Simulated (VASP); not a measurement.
Computed with PW91 GGA, VASP's PBE PAW potentials (set 64) (plane waves; VASP).

VASP input:

### POSCAR
```
Ho
1.0
  1.8015632865  -3.1203992009   0.0000000000
  1.8015632865   3.1203992009   0.0000000000
  0.0000000000   0.0000000000   5.5439284354
Ho
2
direct
  0.3333330000   0.6666670000   0.2500000000
  0.6666670000   0.3333330000   0.7500000000
```

KPOINTS:
```
k-points along high-symmetry lines
10
Line-mode
Reciprocal
  0.000000   0.000000   0.000000 ! GAMMA
 -0.000000   0.500000   0.000000 ! M

 -0.000000   0.500000   0.000000 ! M
 -0.333333   0.666667   0.000000 ! K

 -0.333333   0.666667   0.000000 ! K
  0.000000   0.000000   0.000000 ! GAMMA

  0.000000   0.000000   0.000000 ! GAMMA
  0.000000   0.000000   0.500000 ! A

  0.000000   0.000000   0.500000 ! A
 -0.000000   0.500000   0.500000 ! L

 -0.000000   0.500000   0.500000 ! L
 -0.333333   0.666667   0.500000 ! H

 -0.333333   0.666667   0.500000 ! H
  0.000000   0.000000   0.500000 ! A

 -0.000000   0.500000   0.500000 ! L
 -0.000000   0.500000   0.000000 ! M

 -0.333333   0.666667   0.500000 ! H
 -0.333333   0.666667   0.000000 ! K
```

**INCAR**
```
SYSTEM=Ho
PREC=Accurate; ENCUT=520; LREAL=.False.
LASPH=.True.; ICHARG=11
EDIFF=1E-7; NELM=100; ALGO=Normal
LMAXMIX=6
ISMEAR=0; SIGMA=0.05
GGA=91
LWAVE=.False.; LCHARG=.False.; LORBIT=11
```

POTCAR, in this order: Ho_3 (PBE.64 set). Program: vasp_std. Read from the step before: CHGCAR.

The run wrote:

OSZICAR:
```
       N       E                     dE             d eps       ncg     rms          rms(c)
DAV:   1     0.945677803560E+02    0.94568E+02   -0.82569E+03  2548   0.129E+03
DAV:   2    -0.363221490202E+01   -0.98200E+02   -0.96377E+02  3332   0.567E+02
DAV:   3    -0.910016394442E+01   -0.54679E+01   -0.52155E+01  3849   0.984E+01
DAV:   4    -0.934097124490E+01   -0.24081E+00   -0.22667E+00  4032   0.135E+01
DAV:   5    -0.934728688853E+01   -0.63156E-02   -0.62626E-02  3903   0.234E+00
DAV:   6    -0.934746170035E+01   -0.17481E-03   -0.17441E-03  4057   0.333E-01
DAV:   7    -0.934746761752E+01   -0.59172E-05   -0.59157E-05  3940   0.600E-02
DAV:   8    -0.934746789693E+01   -0.27941E-06   -0.27934E-06  3665   0.975E-03
DAV:   9    -0.934746791132E+01   -0.14388E-07   -0.14120E-07  2566   0.234E-03
   1 F= -.93474679E+01 E0= -.93449226E+01  d E =-.509058E-02
```

File OUTCAR:
```
 val. band max:        2.9937319649   @ k =   0.0000   0.3889   0.0000

 cond. band min:       3.0597882162   @ k =   0.0000   0.5000   0.5000



 k-point     1 :       0.0000    0.0000    0.0000
  band No.  band energies     occupation
      1     -21.2776      2.00000
      2     -20.7352      2.00000
      3     -20.7352      2.00000
      4     -20.6201      2.00000
      5     -20.6201      2.00000
      6     -20.5599      2.00000
      7      -2.2956      2.00000
      8       0.7951      2.00000
      9       4.2809      0.00000
     10       4.7867      0.00000
     11       4.7904      0.00000
     12       5.3354      0.00000
     13       5.5305      0.00000

 k-point     2 :       0.0000    0.0556    0.0000
  band No.  band energies     occupation
      1     -21.2712      2.00000
      2     -20.7473      2.00000
      3     -20.7396      2.00000
      4     -20.6333      2.00000
      5     -20.6215      2.00000
      6     -20.5632      2.00000
      7      -2.2224      2.00000
      8       0.8657      2.00000
      9       4.1881      0.00000
     10       4.5844      0.00000
     11       4.8558      0.00000
     12       5.4441      0.00000
     13       5.5364      0.00000

 k-point     3 :       0.0000    0.1111    0.0000
  band No.  band energies     occupation
      1     -21.2525      2.00000
      2     -20.7824      2.00000
      3     -20.7520      2.00000
      4     -20.6706      2.00000
      5     -20.6258      2.00000
      6     -20.5732      2.00000
      7      -2.0073      2.00000
      8       1.0683      2.00000
      9       3.9325      0.00000
     10       4.2037      0.00000
     11       5.0630      0.00000
     12       5.2314      0.00000
     13       5.6381      0.00000

 k-point     4 :       0.0000    0.1667    0.0000
  band No.  band energies     occupation
      1     -21.2224      2.00000
      2     -20.8363      2.00000
      3     -20.7705      2.00000
      4     -20.7264      2.00000
...
```

The 4f electrons are frozen in the core of the lanthanide potential, so the 4f levels and their magnetism are missing. Ho is a metal here: bands cross the Fermi level, and the "val. band max" and "cond. band min" lines don't mark a real gap. The density is held fixed in this step, so its total energy and stress have no physical meaning.

The crystal is elemental Ho in the hcp structure. It was relaxed first.
